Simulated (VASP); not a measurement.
# Hf2Cd (Fd-3m) in VASP: single point with r2SCAN

Aim: the single point of Hf2Cd with r2SCAN.

Everything below comes from runs of VASP 6.6.1. Logs are shortened: lines on timing, memory, paths and dates and some standing lists are left out, and cuts for length are marked.

**1. The cell of the first run**

Symmetry: Fd-3m, No. 227, cubic system. Conventional cell: a = 7.702 Å, b = 7.702 Å, c = 7.702 Å, α = 90.00°, β = 90.00°, γ = 90.00°. Within 4.2 Å of Cd (site symmetry -43m) lie 12 Hf at 3.19 Å and 4 Cd at 3.34 Å. Hf (site symmetry -3m) has 6 Hf at 2.72 Å and 6 Cd at 3.19 Å within 3.6 Å.

**2. Single point, r2SCAN**

File POSCAR:

```
Hf2Cd
1.0
    0.0000000000      3.8512360000      3.8512360000
    3.8512360000      0.0000000000      3.8512360000
    3.8512360000      3.8512360000      0.0000000000
Cd Hf
2 4
Direct
    0.0000000000      0.0000000000      0.0000000000
    0.2500000000      0.2500000000      0.2500000000
    0.6250000000      0.6250000000      0.6250000000
    0.1250000000      0.6250000000      0.6250000000
    0.6250000000      0.6250000000      0.1250000000
    0.6250000000      0.1250000000      0.6250000000
```

File INCAR.step1:

```
SYSTEM = Hf2Cd
ALGO = Normal
EDIFF = 1E-5
ENCUT = 550
GGA = PE
GGA_COMPAT = .FALSE.
ISMEAR = 0
LASPH = .TRUE.
LCHARG = .FALSE.
LREAL = .FALSE.
LWAVE = .TRUE.
NBANDS = 41
NELM = 120
PREC = Accurate
SIGMA = 0.1
```

File INCAR.step2:

```
SYSTEM = Hf2Cd
ALGO = Normal
EDIFF = 1E-6
ENCUT = 550
GGA_COMPAT = .FALSE.
ISIF = 2
ISMEAR = 0
ISTART = 1
LASPH = .TRUE.
LCHARG = .TRUE.
LELF = .TRUE.
LMIXTAU = .TRUE.
LREAL = .FALSE.
LVHAR = .TRUE.
LWAVE = .FALSE.
METAGGA = R2SCAN
NBANDS = 41
NELM = 120
PREC = Accurate
SIGMA = 0.1
```

File KPOINTS:

```
k-points
0
G
  4 4 4
  0 0 0
```

Potentials or basis: VASP PAW PBE potentials, release 64 (Cd, Hf_pv).

Command:

```console
cat potpaw_PBE.64/Cd/POTCAR potpaw_PBE.64/Hf_pv/POTCAR > POTCAR
cp INCAR.step1 INCAR
mpirun -np 1 vasp_std > vasp.out
cp INCAR.step2 INCAR
mpirun -np 1 vasp_std > vasp.out
```

OUTCAR:

```text
SYSTEM = Hf2Cd
   EDIFF = 1E-6
   ENCUT = 550
   ISIF = 2
   ISMEAR = 0
   ISTART = 1
   LASPH = .TRUE.
   LREAL = .FALSE.
   METAGGA = R2SCAN
   NELM = 120
   PREC = Accurate

 ion  position               nearest neighbor table
   1  0.000  0.000  0.000-   3 3.19   5 3.19   6 3.19   3 3.19   4 3.19   5 3.19   3 3.19   4 3.19
                             6 3.19   4 3.19   5 3.19   6 3.19   2 3.34   2 3.34   2 3.34   2 3.34
   2  0.250  0.250  0.250-   4 3.19   5 3.19   6 3.19   3 3.19   4 3.19   6 3.19   3 3.19   4 3.19
                             5 3.19   3 3.19   5 3.19   6 3.19   1 3.34   1 3.34   1 3.34   1 3.34
   3  0.625  0.625  0.625-   4 2.72   5 2.72   6 2.72   5 2.72   6 2.72   4 2.72   1 3.19   2 3.19
                             1 3.19   2 3.19   1 3.19   2 3.19
   4  0.125  0.625  0.625-   3 2.72   5 2.72   6 2.72   3 2.72   5 2.72   6 2.72   2 3.19   1 3.19
                             1 3.19   2 3.19   2 3.19   1 3.19
   5  0.625  0.625  0.125-   3 2.72   3 2.72   4 2.72   6 2.72   6 2.72   4 2.72   1 3.19   2 3.19
                             1 3.19   2 3.19   1 3.19   2 3.19
   6  0.625  0.125  0.625-   3 2.72   5 2.72   3 2.72   4 2.72   5 2.72   4 2.72   2 3.19   1 3.19
                             2 3.19   2 3.19   1 3.19   1 3.19

  LATTYP: Found a face centered cubic cell.
 ALAT       =     7.7024720000

  Lattice vectors:

 A1 = (   0.0000000000,   3.8512360000,   3.8512360000)
 A2 = (   3.8512360000,   0.0000000000,   3.8512360000)
 A3 = (   3.8512360000,   3.8512360000,   0.0000000000)

Analysis of symmetry for initial positions (statically):
=====================================================================
 Subroutine PRICEL returns:
 Original cell was already a primitive cell.

 Routine SETGRP: Setting up the symmetry group for a
 face centered cubic supercell.

 Subroutine GETGRP returns: Found 48 space group operations
 (whereof 24 operations were pure point group operations)
 out of a pool of 48 trial point group operations.

The static configuration has the point symmetry T_d .
 The point group associated with its full space group is O_h .

Analysis of symmetry for dynamics (positions and initial velocities):
=====================================================================
 Subroutine PRICEL returns:
 Original cell was already a primitive cell.

 Routine SETGRP: Setting up the symmetry group for a
 face centered cubic supercell.

[... 97 lines left out ...]
   LREAL  =      F    real-space projection
   EDIFFG = 0.1E-04   stopping-criterion for IOM
   NSW    =      0    number of steps for IOM
   IBRION =     -1    ionic relax: 0-MD 1-quasi-New 2-CG
   NFREE  =      0    steps in history (QN), initial steepest desc. (CG)
   ISIF   =      2    stress and relaxation
   ISYM   =      2    0-nonsym 1-usesym 2-fastsym
   POTIM  = 0.5000    time-step for ionic-motion
   TEBEG  =    0.0;   TEEND  =   0.0 temperature during run
   PSTRESS=    0.0 pullay stress
   NELECT =      64.0000    total number of electrons
   NUPDOWN=      -1.0000    fix difference up-down
   EMIN   =  10.00;   EMAX   =-10.00  energy-range for DOS
   EFERMI =   0.00;   METHOD = LEGACY
   ISMEAR =     0;   SIGMA  =   0.10  broadening in eV -4-tet -1-fermi 0-gaus
   EFERMI_NEDOS =   21; number of points for ismear=-14 and -15
   IALGO  =     38    algorithm
   IMIX   =      4    mixing-type and parameters
     AMIX     =   0.40;   BMIX     =  1.00
     AMIX_MAG =   1.60;   BMIX_MAG =  1.00
  volume/ion in A,a.u.               =      19.04       128.49
  Fermi-wavevector in a.u.,A,eV,Ry     =   1.349557  2.550294 24.780361  1.821305
  Thomas-Fermi vector in A             =   2.477134
   LORBIT       =      0    0 simple, 1 ext, 2 COOP (PROOUT), +10 PAW based schemes
   METAGGA = R2SCAN    functional components
   LHFCALC =     F    Hartree Fock is set to
   AEXX    =    0.0000 exact exchange contribution
   IVDW    =     0    specifies the selected vdW correction
   LEPSILON=     F    determine dielectric tensor
   LRPA    =     F    only Hartree local field effects (RPA)
 non-spin polarized calculation
 Gauss-broadening in eV      SIGMA  =   0.10
  energy-cutoff  :      550.00
  volume of cell :      114.24
 maximum number of plane-waves:      3383
 NGX is ok and might be reduce to    42
   NGX = 21   NGY = 21   NGZ = 21

 number of electron      64.0000010 magnetization

 Free energy of the ion-electron system (eV)
  ---------------------------------------------------
  ext. energy  EPLUGINS =         0.00000000
  ---------------------------------------------------
  free energy    TOTEN  =      -217.10995977 eV

  energy without entropy =     -217.06140147  energy(sigma->0) =     -217.08568062

 E-fermi :   5.0611     XC(G=0): -12.8590

 val. band max:        5.0540293161   @ k =   0.5000   0.2500   0.0000
 cond. band min:       5.0703440866   @ k =   0.2500   0.2500   0.0000
 fundamental gap:      0.0163147706
 Fermi energy:         5.0610752866

 k-point     1 :       0.0000    0.0000    0.0000
  band No.  band energies     occupation
      1     -28.0465      2.00000
      2     -26.8747      2.00000
      3     -26.8747      2.00000
      4     -26.8747      2.00000
      5     -26.5007      2.00000
      6     -26.5007      2.00000
[... 341 lines left out ...]
     40       7.9332      0.00000
     41       8.6462      0.00000

------------------------ aborting loop because EDIFF is reached ----------------------------------------

  FORCE on cell =-STRESS in cart. coord.  units (eV):
  Direction    XX          YY          ZZ          XY          YZ          ZX
  --------------------------------------------------------------------------------------
  -------------------------------------------------------------------------------------
  Total       11.6266862     11.6266862     11.6266862      0.0000000      0.0000000      0.0000000
  in kB      163.0557581    163.0557581    163.0557581      0.0000000      0.0000000      0.0000000
  external PRESSURE =     163.0557581 kB  Pullay stress =       0.0000000 kB

 VOLUME and BASIS-vectors are now :
 -----------------------------------------------------------------------------
  energy-cutoff  :      550.00
  volume of cell :      114.24
      direct lattice vectors                 reciprocal lattice vectors
     0.000000000  3.851236000  3.851236000    -0.129828450  0.129828450  0.129828450
     3.851236000  0.000000000  3.851236000     0.129828450 -0.129828450  0.129828450
     3.851236000  3.851236000  0.000000000     0.129828450  0.129828450 -0.129828450

 POSITION                                       TOTAL-FORCE (eV/Angst)
 -----------------------------------------------------------------------------------
      0.00000      0.00000      0.00000         0.000000      0.000000      0.000000
      1.92562      1.92562      1.92562        -0.000000     -0.000000     -0.000000
      4.81405      4.81405      4.81405        -0.000000     -0.000000     -0.000000
      4.81405      2.88843      2.88843        -0.000000     -0.000000     -0.000000
      2.88843      2.88843      4.81405        -0.000000     -0.000000     -0.000000
      2.88843      4.81405      2.88843        -0.000000     -0.000000     -0.000000
 -----------------------------------------------------------------------------------
    total drift:                                0.000000      0.000000      0.000000

  FREE ENERGIE OF THE ION-ELECTRON SYSTEM (eV)
  ---------------------------------------------------
  free  energy   TOTEN  =      -217.1099597660 eV

  energy  without entropy=     -217.0614014748  energy(sigma->0) =     -217.08568062
```

OUTCAR.step1:

```text
SYSTEM = Hf2Cd
   EDIFF = 1E-5
   ENCUT = 550
   GGA = PE
   ISMEAR = 0
[... 578 lines left out ...]
      4.81405      4.81405      4.81405         0.000000     -0.000000     -0.000000
      4.81405      2.88843      2.88843         0.000000     -0.000000     -0.000000
      2.88843      2.88843      4.81405         0.000000      0.000000     -0.000000
      2.88843      4.81405      2.88843         0.000000      0.000000     -0.000000
 -----------------------------------------------------------------------------------
    total drift:                                0.000000      0.000000      0.000000

  FREE ENERGIE OF THE ION-ELECTRON SYSTEM (eV)
  ---------------------------------------------------
  free  energy   TOTEN  =       -37.6679681815 eV

  energy  without entropy=      -37.6173680355  energy(sigma->0) =      -37.64266811
```

OSZICAR.step1:

```text
N       E                     dE             d eps       ncg     rms          rms(c)
DAV:   1     0.419724716446E+03    0.41972E+03   -0.36412E+04   664   0.164E+03
DAV:   2    -0.159809232844E+02   -0.43571E+03   -0.41553E+03   728   0.428E+02
DAV:   3    -0.395634343113E+02   -0.23583E+02   -0.22494E+02   839   0.811E+01
DAV:   4    -0.399568956862E+02   -0.39346E+00   -0.39028E+00   767   0.958E+00
DAV:   5    -0.399664464856E+02   -0.95508E-02   -0.95445E-02   831   0.132E+00    0.915E+01
DAV:   6    -0.378525107901E+02    0.21139E+01   -0.59365E+00   821   0.173E+01    0.429E+01
DAV:   7    -0.376786700761E+02    0.17384E+00   -0.84027E-01   747   0.587E+00    0.133E+01
DAV:   8    -0.376689266181E+02    0.97435E-02   -0.60668E-02   831   0.132E+00    0.184E+00
DAV:   9    -0.376681289153E+02    0.79770E-03   -0.71768E-03   750   0.388E-01    0.527E-01
DAV:  10    -0.376679769253E+02    0.15199E-03   -0.11460E-03   822   0.208E-01    0.151E-01
DAV:  11    -0.376679681815E+02    0.87438E-05   -0.66127E-05   727   0.483E-02
   1 F= -.37667968E+02 E0= -.37642668E+02  d E =-.506001E-01
```

Wall time 6.5 min (1 thread of Intel Xeon 8481C, shared host); peak memory 0.3 GiB.

What came out:

```
Free energy            : -217.1100 eV
Pressure               : 16.3 GPa
Band gap on the k mesh : zero (bands 32 and 33 overlap by 0.02 eV)
```

Levels at points of the mesh, in eV from the Fermi level:
| k point | band 30 | band 31 | band 32 | band 33 | band 34 | band 35 |
| --- | --- | --- | --- | --- | --- | --- |
| (0.00, 0.00, 0.00) | -2.49 | -0.73 | -0.73 | 0.15 | 1.62 | 1.62 |
| (0.50, 0.00, 0.00) | -1.65 | -0.59 | -0.59 | 0.47 | 0.48 | 1.43 |
| (0.50, 0.50, 0.00) | -1.10 | -0.77 | -0.77 | 0.17 | 0.17 | 1.35 |

Caveat: the cell stands under pressure; the PAW data sets were made with another functional, which shifts forces and pressure a little; spin-orbit coupling is left out, which moves the levels of the heavy elements.
